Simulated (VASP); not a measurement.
All values below come from PBE GGA, VASP's PBE PAW potentials (set 64) (plane waves; VASP).

VASP ran on this input.

### KPOINTS
```
K-points
0
gamma
  12 12 3
0 0 0
```

### POSCAR
```
MoS2
1.0
  1.4646504149  -2.5368427730   0.0000000000
  1.4646504149   2.5368427730   0.0000000000
  0.0000000000   0.0000000000  10.6116320880
Mo S
2 4
direct
  0.3333330000   0.6666670000   0.2500000000
  0.6666670000   0.3333330000   0.7500000000
  0.3333330000   0.6666670000   0.8993168991
  0.6666670000   0.3333330000   0.3993168991
  0.6666670000   0.3333330000   0.1006831009
  0.3333330000   0.6666670000   0.6006831009
```

INCAR:
```
SYSTEM=MoS2
PREC=Accurate; ENCUT=500; LREAL=.False.
LASPH=.True.
EDIFF=1E-6; NELM=100; ALGO=Normal
LMAXMIX=4
ISMEAR=1; SIGMA=0.1
GGA=PE
IBRION=2; NSW=40; ISIF=3
EDIFFG=-0.02; PSTRESS=450
LWAVE=.False.; LCHARG=.False.
```

POTCAR, in this order: Mo_sv S (PBE.64 set). Program: vasp_std.

The resulting files:

OUTCAR:
```
 ion  position               nearest neighbor table
   1  0.333  0.667  0.250-   4 2.32   5 2.32   4 2.32   5 2.32   4 2.32   5 2.32
   2  0.667  0.333  0.750-   3 2.32   6 2.32   3 2.32   6 2.32   3 2.32   6 2.32
   3  0.333  0.667  0.899-   2 2.32   2 2.32   2 2.32   5 2.73   5 2.73   5 2.73
   4  0.667  0.333  0.399-   1 2.32   1 2.32   1 2.32   6 2.73   6 2.73   6 2.73
   5  0.667  0.333  0.101-   1 2.32   1 2.32   1 2.32   3 2.73   3 2.73   3 2.73
   6  0.333  0.667  0.601-   2 2.32   2 2.32   2 2.32   4 2.73   4 2.73   4 2.73
  LATTYP: Found a hexagonal cell.
 ALAT       =     2.9292954943
 C/A-ratio  =     3.6225884718
 Subroutine PRICEL returns:
 Original cell was already a primitive cell.
 Subroutine GETGRP returns: Found 24 space group operations
The static configuration has the point symmetry D_3d.
 The point group associated with its full space group is D_6h.
The dynamic configuration has the point symmetry D_3d.
 Subroutine INISYM returns: Found 24 space group operations
 Subroutine IBZKPT returns following result:
 Found     38 irreducible k-points:

 Following reciprocal coordinates:
            Coordinates               Weight
  0.000000  0.000000  0.000000      1.000000
  0.083333 -0.000000  0.000000      6.000000
  0.166667 -0.000000  0.000000      6.000000
  0.250000 -0.000000  0.000000      6.000000
  0.333333 -0.000000  0.000000      6.000000
  0.416667  0.000000  0.000000      6.000000
  0.500000 -0.000000  0.000000      3.000000
  0.083333  0.083333  0.000000      6.000000
  0.166667  0.083333  0.000000     12.000000
  0.250000  0.083333  0.000000     12.000000
  0.333333  0.083333  0.000000     12.000000
  0.416667  0.083333  0.000000     12.000000
  0.166667  0.166667  0.000000      6.000000
  0.250000  0.166667  0.000000     12.000000
  0.333333  0.166667  0.000000     12.000000
  0.416667  0.166667  0.000000      6.000000
  0.250000  0.250000  0.000000      6.000000
  0.333333  0.250000  0.000000     12.000000
...
```

OSZICAR:
```
       N       E                     dE             d eps       ncg     rms          rms(c)
DAV:   1     0.479570649241E+03    0.47957E+03   -0.29840E+04  2444   0.161E+03
DAV:   2    -0.147910522803E+02   -0.49436E+03   -0.48404E+03  2761   0.434E+02
DAV:   3    -0.421050873001E+02   -0.27314E+02   -0.26978E+02  3067   0.875E+01
DAV:   4    -0.426553052323E+02   -0.55022E+00   -0.54845E+00  2873   0.115E+01
DAV:   5    -0.426657297490E+02   -0.10425E-01   -0.10421E-01  2968   0.157E+00    0.478E+01
DAV:   6    -0.409096932931E+02    0.17560E+01   -0.10622E+01  2729   0.193E+01    0.183E+01
DAV:   7    -0.408455870177E+02    0.64106E-01   -0.58251E+00  2625   0.122E+01    0.978E+00
DAV:   8    -0.405238701719E+02    0.32172E+00   -0.18668E+00  2783   0.765E+00    0.435E+00
DAV:   9    -0.405411408197E+02   -0.17271E-01   -0.14506E-01  3151   0.182E+00    0.207E+00
DAV:  10    -0.405269922899E+02    0.14149E-01   -0.99862E-02  2758   0.180E+00    0.501E-01
DAV:  11    -0.405269434433E+02    0.48847E-04   -0.48915E-03  2889   0.403E-01    0.393E-01
DAV:  12    -0.405269097548E+02    0.33688E-04   -0.31364E-04  2784   0.979E-02    0.229E-01
DAV:  13    -0.405268722344E+02    0.37520E-04   -0.21184E-04  2920   0.796E-02    0.751E-02
DAV:  14    -0.405268727055E+02   -0.47109E-06   -0.16107E-05  2466   0.216E-02    0.517E-02
DAV:  15    -0.405268702243E+02    0.24812E-05   -0.82564E-06  2731   0.173E-02    0.183E-02
DAV:  16    -0.405268699697E+02    0.25468E-06   -0.66654E-07  1836   0.487E-03
   1 F= -.18378507E+02 E0= -.18378622E+02  d E =-.183785E+02
```

**OUTCAR**
```
------------------------ aborting loop because EDIFF is reached ----------------------------------------
  FORCE on cell =-STRESS in cart. coord.  units (eV):
  Direction    XX          YY          ZZ          XY          YZ          ZX
  --------------------------------------------------------------------------------------
  Total       22.1739841     22.1738764     22.1275586      0.0000000      0.0000000      0.0000000
  in kB      450.5205476    450.5183594    449.5772968      0.0000000      0.0000000      0.0000000
  external PRESSURE =       0.2054012 kB  Pullay stress =     450.0000000 kB
  volume of cell :       78.86
      direct lattice vectors                 reciprocal lattice vectors
     1.464650415 -2.536842773  0.000000000     0.341378390 -0.197095384  0.000000000
     1.464650415  2.536842773  0.000000000     0.341378390  0.197095384  0.000000000
     0.000000000  0.000000000 10.611632088     0.000000000  0.000000000  0.094236211
 POSITION                                       TOTAL-FORCE (eV/Angst)
 -----------------------------------------------------------------------------------
      1.46465      0.84562      2.65291        -0.000000     -0.000000      0.000000
      1.46465     -0.84562      7.95872         0.000000      0.000000      0.000000
      1.46465      0.84562      9.54322         0.000000     -0.000000     -0.012415
      1.46465     -0.84562      4.23740        -0.000000     -0.000000     -0.012415
      1.46465     -0.84562      1.06841        -0.000000     -0.000000      0.012415
      1.46465      0.84562      6.37423         0.000000     -0.000000      0.012415
 -----------------------------------------------------------------------------------
    total drift:                                0.000000      0.001424     -0.000031
  FREE ENERGIE OF THE ION-ELECTRON SYSTEM (eV)
  ---------------------------------------------------
  free  energy   TOTEN  =       -40.5268699697 eV

  energy  without entropy=      -40.5272176390  energy(sigma->0) =      -40.52698586
  enthalpy is  TOTEN    =       -18.3785065030 eV   P V=       22.1483634667

 reached required accuracy - stopping structural energy minimisation
```
(Selected blocks of OUTCAR.)

The relaxation has no dispersion term. Under this pressure the layers are held together mainly by the load, so that matters less for their spacing than it would at ambient pressure.

The compound is MoS2 in the 2H layered structure with its ambient stacking (2Hc), which symmetry keeps during the relaxation. Real MoS2 changes to another stacking (2Ha) under high pressure, which was not tried here. It was relaxed first under an external pressure of 45 GPa.
